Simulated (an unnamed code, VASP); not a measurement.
# CoSi2 (CoSi2 strained to the junction's net): VASP beside the unnamed code

One calculation is typed for both programs; each brings its own data sets. How far apart do they land? The cell is generated by rule, not measured, and may not be a known phase. Of the first pair: The structure shown is the start of the unnamed-code relaxation below; VASP solves that cell, so the two are compared at the walk's first step.

Program: the unnamed code. Level of theory: plane waves, with VASP 6.6.1 beside it; PBE. Results are calculated unless marked as measured.

## Step 1: Set-up

Symmetry: R-3m, No. 166, trigonal system. Conventional cell: a = 3.822 Å, b = 3.822 Å, c = 9.229 Å, α = 90.00°, β = 90.00°, γ = 120.00°. Si has 4 Co at 2.31 to 2.34 Å nearest. Nearest to Co lie 8 Si at 2.31 to 2.34 Å. Farther neighbours are not listed.

## Step 2: unnamed code: relaxation, PBE

The unnamed code runs on its default PAW (the set named soft_2) files.

The two programs are compared at the cell with which this relaxation starts, whose forces are those of its first step.

Contents of input.yaml:

```yaml
crystal:
  lattice:
    - [3.822, 0.0, 0.0]
    - [-1.911, 3.3099490933, 0.0]
    - [0.0, 0.0, 9.2290821007]
  atoms:
    - { symbol: Si, position: [0.0, 0.0, 0.0] }
    - { symbol: Co, position: [0.6666666667, 0.3333333333, 0.0833333333] }
    - { symbol: Si, position: [0.3333333333, 0.6666666667, 0.1666666667] }
    - { symbol: Si, position: [0.6666666667, 0.3333333333, 0.3333333333] }
    - { symbol: Co, position: [0.3333333333, 0.6666666667, 0.4166666667] }
    - { symbol: Si, position: [0.0, 0.0, 0.5] }
    - { symbol: Si, position: [0.3333333333, 0.6666666667, 0.6666666667] }
    - { symbol: Co, position: [0.0, 0.0, 0.75] }
    - { symbol: Si, position: [0.6666666667, 0.3333333333, 0.8333333333] }
kpoints:
  mp_grid: { grid: [12, 12, 3] }
scf:
  occupations: { method: fermi_dirac, width: 0.1 }
  max_iter: 150
hamiltonian:
  xc: pbe
relax:
  f_tol: 0.01
  max_steps: 40
  cell: { fix: [a, b, angles] }
```

Launch:

```sh
$ dft run input.yaml --threads 8 --pin off --max-ram 24576MiB --backend cpu --events-out ev --progress --plain --runs-dir out
```

Numbers of over 12 decimals in the logs are rounded to 6 here.

Output:

```text
Engine: dft, aarch64-unknown-linux-gnu
Pseudopotentials: kind: paw
Pseudopotential: Si, paw, valence charge 4, recommended cutoff 420 eV (normal), Si.paw
Pseudopotential: Co, paw, valence charge 17, recommended cutoff 420 eV (normal), Co.paw
Functional definition: PBE
  parameter kappa = 0.804
  parameter beta = 0.066725
  exchange = pbe_x(kappa = kappa, mu = beta*pi^2/3)
  correlation = pbe_c(beta = beta)
Crystal: 9 atoms, lattice volume = 116.754 Å³
Basis set: ecut = 420 eV, 2275 PW (Γ), exchange–correlation on 54×54×128 points (8 copies of the dense FFT grid, shifted against one another)
Bands: 47, of which v1, the nominal top of the filled ones, is band 38 counted from 1 (37 counted from 0)
Symmetry: 36 space group operations
Space group: R-3m (ITA 166), of the structure as read, at distance tolerance 4.9e-5 Å
k-points: 50 of 432
Non-local potential: Si, projectors of the file, l = 0: 2, l = 1: 2, l = 2: 2
Non-local potential: Co, projectors of the file, l = 0: 3, l = 1: 2, l = 2: 3, l = 3: 1
PAW form: soft (Blöchl's): semilocal exchange-correlation on the pseudo side does not see the compensation charge
PAW one-centre angular grid: Si, 110 points (default); XC on 64 Gauss nodes
PAW one-centre angular grid: Co, 590 points (default); XC on 64 Gauss nodes
Initial density: superposition of atomic densities (neutral atoms: chi_scale 0, normalization atom), corrected by the library's trained network
Initial wavefunctions: pseudopotential atomic-orbital guess
Functional: x = pbe(κ = 0.804, μ = 0.219515), c = pbe(β = 0.066725)
SCF iter   1: F=—  HF=-19197.578544 eV  |F-HF|=—  |Δ(HF+E_count)|=         —  Δρ=4.67e-3  dr2=2.70e-2  ethr=1.77e-3  ⟨swp⟩=7.2  Hψ=9837  notcnv=0  defer=9
preconditioner: auto → Kerker (q_TF=auto, 2.534 Å⁻¹)  [metal: Δε(μ)=0.012 eV  Ē_g=7.093 eV  σ=0.100 eV  W_gap=0.03  n_scr=36 (ndim 8)  ℏωp=24.5 eV  f_vac=0.003  D(μ)=2.91/eV (n_scr^D=24)]
SCF iter   2: F=—  HF=-19197.578264 eV  |F-HF|=—  |Δ(HF+E_count)|=   2.80e-4  Δρ=3.53e-3  dr2=1.69e-2  ethr=3.61e-5  ⟨swp⟩=1.9  Hψ=3378  notcnv=0  defer=10
SCF iter   3: F=—  HF=-19197.579799 eV  |F-HF|=—  |Δ(HF+E_count)|=   1.54e-3  Δρ=5.31e-3  dr2=2.17e-2  ethr=2.25e-5  ⟨swp⟩=2.0  Hψ=3296  notcnv=0  defer=12
SCF iter   4: F=—  HF=-19197.578296 eV  |F-HF|=—  |Δ(HF+E_count)|=   1.50e-3  Δρ=2.65e-3  dr2=5.64e-3  ethr=2.25e-5  ⟨swp⟩=1.0  Hψ=2298  notcnv=0  defer=12
SCF iter   5: F=—  HF=-19197.577933 eV  |F-HF|=—  |Δ(HF+E_count)|=   3.63e-4  Δρ=1.05e-3  dr2=9.03e-4  ethr=7.52e-6  ⟨swp⟩=1.0  Hψ=2298  notcnv=0  defer=10
SCF iter   6: F=—  HF=-19197.577874 eV  |F-HF|=—  |Δ(HF+E_count)|=   5.86e-5  Δρ=1.61e-4  dr2=2.31e-5  ethr=1.20e-6  ⟨swp⟩=1.9  Hψ=2664  notcnv=0  defer=10
SCF iter   7: F=—  HF=-19197.577817 eV  |F-HF|=—  |Δ(HF+E_count)|=   5.78e-5  Δρ=4.50e-5  dr2=1.87e-6  ethr=3.08e-8  ⟨swp⟩=2.1  Hψ=3335  notcnv=0  defer=10
SCF iter   8: F=-19197.577817 eV  HF=-19197.577817 eV  |F-HF|=8.60e-8  |Δ(HF+E_count)|=   5.34e-9  Δρ=1.08e-5  dr2=9.28e-8  ethr=1.33e-10  ⟨swp⟩=3.6  Hψ=9809  notcnv=0
SCF 1 converged in 8 iterations: F = -19197.577817 eV  dr2 = 9.28e-8
  greatest PAW one-centre occupation: 1.000 electrons in one spin orbital (limit 2), on the Co atom at site 7 (counted from 0), in its partial waves of l = 0
relax step   1: F+E_penalty+E_count = -19197.57781662 eV  Δ(F+E_penalty+E_count) = +0.000e0 eV  max|allowed force component| = 1.516e-1 eV/Å  Δτ_max = 0.0000 Å  P = -1.824 GPa  Ω = 116.754 Å³  fix = [a, b, alpha, beta, gamma]  reactions: a -3.188, b -3.188 GPa  (8 SCF iters, dr2 threshold 1.00e-7 eV, accepted)
[...]
relax step   3: F+E_penalty+E_count = -19197.58391850 eV  Δ(F+E_penalty+E_count) = -2.417e-3 eV  max|allowed force component| = 6.046e-4 eV/Å  Δτ_max = 0.0088 Å  P = -1.729 GPa  Ω = 116.668 Å³  energy of the carried Pulay correction = +3.693e-5 eV  fix = [a, b, alpha, beta, gamma]  reactions: a -2.620, b -2.620 GPa  (6 SCF iters, dr2 threshold 7.53e-7 eV, accepted)
[...]
relax step   4: F+E_penalty+E_count = -19197.58391671 eV  Δ(F+E_penalty+E_count) = +1.791e-6 eV  max|allowed force component| = 2.903e-4 eV/Å  Δτ_max = 0.0000 Å  P = -1.743 GPa  Ω = 116.677 Å³  energy of the carried Pulay correction = +3.312e-5 eV  fix = [a, b, alpha, beta, gamma]  reactions: a -2.626, b -2.626 GPa  (6 SCF iters, dr2 threshold 6.65e-9 eV, accepted)
[...]
relax step   5: F+E_penalty+E_count = -19197.58389194 eV  Δ(F+E_penalty+E_count) = +2.478e-5 eV  max|allowed force component| = 2.923e-4 eV/Å  Δτ_max = 0.0000 Å  P = -1.743 GPa  Ω = 116.677 Å³  fix = [a, b, alpha, beta, gamma]  reactions: a -2.627, b -2.627 GPa  stress off target by 2.44e-2 GPa on what of the cell is left free  SCF on the basis re-selected at this cell (its energy is not comparable with the rows above)  (8 SCF iters)
basis re-selected at this cell: Δ(F+E_penalty+E_count) = +2.478e-5 eV, ΔP = -0.001 GPa vs the last step (what re-selecting the basis moved, of the pressure what is left beyond the Pulay correction that the steps carried, after the strain that the cell walked since its last selection, with what the two solves' SCF thresholds leave and, on support functions, any second-order correction that the steps lacked; it is no m [...]
SCF converged after 8 iterations
Free energy (F): -19197.583892 eV
Harris-Foulkes:  -19197.583892 eV  (|F-HF|=0.00e0)
Internal energy: -19197.485324 eV  (E = F + TS)
E sigma→0 (E₀):  -19197.534608 eV
Entropy (-TS):   -0.098568 eV (-10.952 meV/atom)
Fermi energy:    12.675399 eV
--- Per-component energies (eV) ---
  E_band       = -864.885817
  E_kinetic    = 1639.488845
  E_local      = -12330.763706  (includes V_loc(G=0)·N_el)
  E_nonlocal   = 1503.347741
  E_hartree    = 5362.233481
  E_xc         = -821.147431
  E_vxc        = -914.228279  (∫ρ·V_xc dr)
  E_paw        = -7623.887899  (= ΣΔE_a)
  E_vpaw       = -1487.197692  (= ΣTr[D̂ρ^β])
  E_aug_tail   = 0.000319  (compensation charges beyond the density's cutoff)
  E_ewald      = -6926.756674
  E_smearing   = -0.098568  (= −TS)
  E_closure    = 0.000000  (closes the sum)
  Σ components = -19197.583892   (vs F -19197.583892, Δ=0.00e0)
--- Forces (eV/Å), atoms counted from 1 ---
  atom   1  Si    -0.00000000     0.00000000     0.00029229
  atom   2  Co     0.00000000    -0.00000000    -0.00000000
  atom   3  Si    -0.00000000    -0.00000000    -0.00029229
  atom   4  Si    -0.00000000     0.00000000     0.00029229
  atom   5  Co     0.00000000     0.00000000     0.00000000
  atom   6  Si    -0.00000000    -0.00000000    -0.00029229
  atom   7  Si     0.00000000     0.00000000     0.00029229
  atom   8  Co    -0.00000000    -0.00000000     0.00000000
  atom   9  Si    -0.00000000    -0.00000000    -0.00029229
  max |Σ_I F_I| component: 1.11e-16 eV/Å
--- Stress (GPa, compression-positive) ---
       -2.626988      -0.000000      -0.000000
       -0.000000      -2.626988       0.000000
       -0.000000       0.000000       0.024404
  P = ⅓ Tr σ = -1.7432 GPa (-17.432 kbar)
--- Relaxed structure (4 steps of the walk, 4 accepted, 1 SCFs on fresh bases) ---
  F+E_penalty+E_count = -19197.58389194 eV   max|allowed force component| = 2.923e-4 eV/Å   (the final SCF, on the basis selected at the relaxed cell)
  cell:  # Å, volume = 116.6768 Å³
    - [3.822000, 0, 0]
    - [-1.911000, 3.309949, 0]
    - [0, 0, 9.223005]
  atoms:
    - { symbol: Si, position: [4.635390592261232e-19, 0, 0.0014974] }
    - { symbol: Co, position: [0.666667, 0.333333, 0.083333] }
    - { symbol: Si, position: [0.333333, 0.666667, 0.165169] }
    - { symbol: Si, position: [0.666667, 0.333333, 0.334831] }
    - { symbol: Co, position: [0.333333, 0.666667, 0.416667] }
    - { symbol: Si, position: [-4.635390592261233e-19, 0, 0.498503] }
    - { symbol: Si, position: [0.333333, 0.666667, 0.668164] }
    - { symbol: Co, position: [0, 0, 0.750000] }
    - { symbol: Si, position: [0.666667, 0.333333, 0.831836] }
```

It took 9.2 s on 8 threads of Arm Neoverse V2, shared host; peak memory 0.72 GiB.

## Step 3: VASP: single point, PBE, start cell, pair 1

The same cell, functional, mesh and smearing now go to VASP, with its own data sets.

Lines of VASP's logs that name or quote its potential files are left out.

Contents of INCAR:

```
SYSTEM = CoSi2
PREC = Accurate
ENCUT = 520
EDIFF = 1E-06
NELM = 120
ISMEAR = -1
SIGMA = 0.1
LREAL = .FALSE.
ALGO = Normal
GGA = PE
NBANDS = 34
LASPH = .TRUE.
LORBIT = 11
LWAVE = .FALSE.
LCHARG = .FALSE.
ISIF = 2
GGA_COMPAT = .FALSE.
KPAR = 2
```

Contents of POSCAR:

```
CoSi2
1.0
    3.8220000000      0.0000000000      0.0000000000
   -1.9110000000      3.3099490000      0.0000000000
    0.0000000000      0.0000000000      9.2290820000
Si Co
6 3
Direct
    0.0000000000      0.0000000000      0.0000000000
    0.3333333837      0.6666667674      0.1666666305
    0.6666666163      0.3333332326      0.3333333695
    0.0000000000      0.0000000000      0.5000000000
    0.3333333837      0.6666667674      0.6666666305
    0.6666666163      0.3333332326      0.8333333695
    0.6666666163      0.3333332326      0.0833333153
    0.3333333837      0.6666667674      0.4166666847
    0.0000000000      0.0000000000      0.7500000542
```

Contents of KPOINTS:

```
Automatic mesh
0
Gamma
12 12 3
0 0 0
```

PAW data sets: Si and Co (PBE family, release 64).

Launch:

```sh
$ mpirun -np 2 vasp_std
```

Output:

```text
[banner, memory and clock lines left out]
running    2 mpi-ranks, on    1 nodes
 distrk:  each k-point on    1 cores,    2 groups
 distr:  one band on    1 cores,    1 groups

 POSCAR found type information on POSCAR SiCo
 POSCAR found :  2 types and       9 ions
 LDA part: xc-table for (Slater+PW92), standard interpolation
 POSCAR, INCAR and KPOINTS ok, starting setup
 FFT: planning ... GRIDC
 FFT: planning ... GRID_SOFT
 FFT: planning ... GRID
 WAVECAR not read
 entering main loop
       N       E                     dE             d eps       ncg     rms          rms(c)
DAV:   1     0.322594573743E+03    0.32259E+03   -0.20956E+04  3400   0.151E+03
DAV:   2    -0.335650047694E+02   -0.35616E+03   -0.34159E+03  3402   0.342E+02
DAV:   3    -0.609871413529E+02   -0.27422E+02   -0.26167E+02  4160   0.108E+02
DAV:   4    -0.621558732568E+02   -0.11687E+01   -0.11570E+01  4240   0.211E+01
DAV:   5    -0.622029250612E+02   -0.47052E-01   -0.46969E-01  4662   0.408E+00    0.246E+01
DAV:   6    -0.734712049404E+02   -0.11268E+02   -0.12868E+02  4766   0.146E+02    0.318E+01
DAV:   7    -0.576724832188E+02    0.15799E+02   -0.60185E+01  4418   0.122E+02    0.757E+00
DAV:   8    -0.582536638539E+02   -0.58118E+00   -0.73434E+00  4034   0.136E+01    0.544E+00
DAV:   9    -0.579380363314E+02    0.31563E+00   -0.95650E-01  4816   0.129E+01    0.152E+00
DAV:  10    -0.579391074502E+02   -0.10711E-02   -0.53818E-02  3862   0.139E+00    0.868E-01
DAV:  11    -0.579355106999E+02    0.35968E-02   -0.21245E-02  4622   0.177E+00    0.410E-01
DAV:  12    -0.579350026220E+02    0.50808E-03   -0.12492E-03  5210   0.435E-01    0.185E-01
DAV:  13    -0.579350900048E+02   -0.87383E-04   -0.15049E-03  5200   0.390E-01    0.149E-01
DAV:  14    -0.579349512385E+02    0.13877E-03   -0.46024E-04  5242   0.276E-01    0.269E-02
DAV:  15    -0.579349542197E+02   -0.29812E-05   -0.30956E-05  3928   0.276E-02    0.980E-03
DAV:  16    -0.579349548602E+02   -0.64050E-06   -0.66345E-07  2162   0.768E-03
   1 F= -.57934955E+02 E0= -.57885521E+02  d E =-.988684E-01
```

[end of part 1 of 2]

[Lines on the potential files, build, host, timing and source positions are cut from VASP's logs without a mark.]

[Logs are printed without paths, hosts, clocks, repeated set-up lines and the standing remarks that a program may print on its own settings, such as how far it seeks lower states.]

[Hosts, paths, dates, database ids (printed as entryN), source tags and the programs' standing remarks are cut or masked in the printed files.]

[VASP runs that did not converge can be left out without a line of their own.]
